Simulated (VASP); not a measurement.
These are r2SCAN meta-GGA, VASP's PBE PAW potentials (set 64) (plane waves; VASP) values and carry that method's errors.

VASP input:

File POSCAR:
```
Se
1.0
  2.8196986231   0.0000000000   0.0000000000
  0.0000000000   2.8196986231   0.0000000000
  0.0000000000   0.0000000000   2.8196986231
Se
1
Direct
  0.0000000000   0.0000000000   0.0000000000
```

KPOINTS:
```
Automatic mesh
0
Gamma
12 12 12
0 0 0
```

### INCAR
```
SYSTEM=Se
PREC=Accurate; ENCUT=400; LREAL=.FALSE.
LASPH=.TRUE.
EDIFF=1E-6; NELM=100; ALGO=Normal
LMAXMIX=4; LMIXTAU=.TRUE.
ISMEAR=1; SIGMA=0.1
METAGGA=R2SCAN
IBRION=2; NSW=60; ISIF=3
EDIFFG=-0.01
LWAVE=.FALSE.; LCHARG=.FALSE.
```

POTCAR, in this order: Se (PBE.64 set). Program: vasp_std.

The resulting files:

OSZICAR:
```
       N       E                     dE             d eps       ncg     rms          rms(c)
DAV:   1    -0.278180079489E+01   -0.27818E+01   -0.25700E+03  1183   0.606E+02
DAV:   2    -0.151126167904E+02   -0.12331E+02   -0.11850E+02  1666   0.773E+01
DAV:   3    -0.153178797105E+02   -0.20526E+00   -0.20470E+00  1330   0.111E+01
DAV:   4    -0.153181612215E+02   -0.28151E-03   -0.28150E-03  1792   0.490E-01
DAV:   5    -0.153181614164E+02   -0.19492E-06   -0.19440E-06  1337   0.862E-03    0.378E+00
DAV:   6    -0.139302526964E+02    0.13879E+01   -0.20027E-01  1267   0.414E+00    0.240E+00
DAV:   7    -0.144419675900E+02   -0.51171E+00   -0.17320E-01  1190   0.426E+00    0.192E-01
DAV:   8    -0.140421944817E+02    0.39977E+00   -0.13892E-01  1232   0.345E+00    0.141E-01
DAV:   9    -0.140482208464E+02   -0.60264E-02   -0.17942E-03  1512   0.511E-01    0.491E-02
DAV:  10    -0.140462850331E+02    0.19358E-02   -0.14075E-04  1435   0.133E-01    0.930E-02
DAV:  11    -0.140501237114E+02   -0.38387E-02   -0.95968E-04  1204   0.336E-01    0.454E-02
DAV:  12    -0.140503280017E+02   -0.20429E-03   -0.71204E-05  1351   0.987E-02    0.371E-02
DAV:  13    -0.140503412960E+02   -0.13294E-04   -0.21205E-06  1484   0.155E-02    0.416E-02
DAV:  14    -0.140503462980E+02   -0.50020E-05   -0.70685E-07  1323   0.911E-03    0.112E-02
DAV:  15    -0.140503563738E+02   -0.10076E-04   -0.38382E-06  1204   0.235E-02    0.245E-03
DAV:  16    -0.140503564114E+02   -0.37634E-07   -0.59470E-08   672   0.292E-03
   1 F= -.14050356E+02 E0= -.14050169E+02  d E =-.140504E+02
       N       E                     dE             d eps       ncg     rms          rms(c)
DAV:   1    -0.140510658698E+02   -0.70950E-03   -0.33941E-02  1204   0.125E+00    0.197E-01
DAV:   2    -0.140505835259E+02    0.48234E-03   -0.91430E-04  1281   0.247E-01    0.982E-02
DAV:   3    -0.140503846210E+02    0.19890E-03   -0.65567E-04  1197   0.214E-01    0.255E-02
DAV:   4    -0.140504801089E+02   -0.95488E-04   -0.30121E-05  1218   0.571E-02    0.228E-02
DAV:   5    -0.140504864041E+02   -0.62952E-05   -0.62744E-06  1253   0.303E-02    0.665E-03
DAV:   6    -0.140504876795E+02   -0.12753E-05   -0.40435E-06  1176   0.260E-02    0.117E-03
DAV:   7    -0.140504888870E+02   -0.12076E-05   -0.20821E-07   728   0.509E-03    0.778E-04
DAV:   8    -0.140504892467E+02   -0.35970E-06   -0.23442E-07   644   0.576E-03
   2 F= -.14050489E+02 E0= -.14050306E+02  d E =-.132835E-03
       N       E                     dE             d eps       ncg     rms          rms(c)
DAV:   1    -0.140506308210E+02   -0.14193E-03   -0.44193E-03  1204   0.449E-01    0.705E-02
DAV:   2    -0.140505680251E+02    0.62796E-04   -0.12149E-04  1288   0.898E-02    0.353E-02
DAV:   3    -0.140505413762E+02    0.26649E-04   -0.85401E-05  1197   0.774E-02    0.898E-03
DAV:   4    -0.140505532476E+02   -0.11871E-04   -0.36471E-06  1218   0.197E-02    0.807E-03
DAV:   5    -0.140505521937E+02    0.10539E-05   -0.78295E-07  1218   0.108E-02    0.199E-03
DAV:   6    -0.140505526705E+02   -0.47678E-06   -0.42718E-07  1162   0.852E-03
   3 F= -.14050553E+02 E0= -.14050368E+02  d E =-.196259E-03
```

### OUTCAR
```
------------------------ aborting loop because EDIFF is reached ----------------------------------------
  FORCE on cell =-STRESS in cart. coord.  units (eV):
  Direction    XX          YY          ZZ          XY          YZ          ZX
  --------------------------------------------------------------------------------------
  Total        0.0024292      0.0024292      0.0024292     -0.0000000     -0.0000000      0.0000000
  in kB        0.1746564      0.1746564      0.1746564     -0.0000000     -0.0000000      0.0000000
  external PRESSURE =       0.1746564 kB  Pullay stress =       0.0000000 kB
  volume of cell :       22.28
      direct lattice vectors                 reciprocal lattice vectors
     2.814045465 -0.000000000  0.000000000     0.355360286  0.000000000  0.000000000
    -0.000000000  2.814045465  0.000000000     0.000000000  0.355360286  0.000000000
    -0.000000000 -0.000000000  2.814045465    -0.000000000 -0.000000000  0.355360286
 POSITION                                       TOTAL-FORCE (eV/Angst)
 -----------------------------------------------------------------------------------
      0.00000      0.00000      0.00000         0.000000      0.000000      0.000000
 -----------------------------------------------------------------------------------
    total drift:                               -0.000000     -0.000000     -0.000000
  FREE ENERGIE OF THE ION-ELECTRON SYSTEM (eV)
  ---------------------------------------------------
  free  energy   TOTEN  =       -14.0505526705 eV

  energy  without entropy=      -14.0499995229  energy(sigma->0) =      -14.05036829

 reached required accuracy - stopping structural energy minimisation
```
(Selected blocks of OUTCAR.)

File CONTCAR:
```
Se
   1.00000000000000
     2.8140454649621001   -0.0000000000000000    0.0000000000000000
    -0.0000000000000000    2.8140454649621001    0.0000000000000000
    -0.0000000000000000   -0.0000000000000000    2.8140454649621001
  Se
     1
Direct
     0.0000000000000000    0.0000000000000000    0.0000000000000000
```

OUTCAR:
```
 val. band max:        4.6568564330   @ k =   0.4167   0.1667   0.0000

 cond. band min:       4.7403087344   @ k =   0.4167   0.1667   0.0833


 Fermi energy:         4.7193403409

 k-point     1 :       0.0000    0.0000    0.0000
  band No.  band energies     occupation
      1     -12.2157      2.00000
      2       6.1419     -0.00000
      3       6.1419     -0.00000
      4       6.1419     -0.00000
      5      12.8523      0.00000
      6      12.8523      0.00000
      7      13.4455      0.00000

 k-point     2 :       0.0833    0.0000    0.0000
  band No.  band energies     occupation
      1     -12.1104      2.00000
      2       5.0625     -0.00001
      3       6.2251     -0.00000
      4       6.2251     -0.00000
      5      12.9554      0.00000
      6      13.3272      0.00000
      7      14.3929      0.00000

 k-point     3 :       0.1667    0.0000    0.0000
  band No.  band energies     occupation
      1     -11.8032      2.00000
      2       2.9859      2.00000
      3       6.4624     -0.00000
      4       6.4624     -0.00000
      5      13.2567      0.00000
      6      13.7463      0.00000
      7      17.0139      0.00000

 k-point     4 :       0.2500    0.0000    0.0000
  band No.  band energies     occupation
      1     -11.3244      2.00000
      2       0.8796      2.00000
      3       6.8154      0.00000
      4       6.8154      0.00000
      5      13.7271      0.00000
      6      14.3698      0.00000
      7      19.6346      0.00000

 k-point     5 :       0.3333    0.0000    0.0000
  band No.  band energies     occupation
      1     -10.7456      2.00000
      2      -0.9308      2.00000
      3       7.2107      0.00000
      4       7.2107      0.00000
      5      14.2976      0.00000
      6      15.2260      0.00000
      7      20.2620      0.00000

 k-point     6 :       0.4167    0.0000    0.0000
  band No.  band energies     occupation
      1     -10.2188      2.00000
...
```

The structure was generated: Se was put into the simple-cubic type (Pm-3m), which need not be its known phase. This run relaxes it. The result is a metal: band 2 crosses the Fermi energy between k-points 2 and 3, and the printed band edges are only the mesh's levels nearest the Fermi energy, not a gap. Symmetry was kept, so distortions that lower it aren't found. The start is the result of an earlier pass.
